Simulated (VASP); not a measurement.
Calculation: PBE GGA, VASP's PBE PAW potentials (set 64) (plane waves; VASP 6.6.1). Each cell was relaxed at this level.

**Question.** Which of these has an unstable (imaginary) mode at Γ?
A) ZnSe, F-43m (216)
B) CoSi2, Fm-3m (225)
C) BaTiO3, Pm-3m (221)
D) CaF2, Fm-3m (225)

**Answer.** C, BaTiO3, Pm-3m (221). Its optical Γ-point modes are 251i (×3), 169 (×3), 285 (×3), 451 (×3) cm⁻¹.
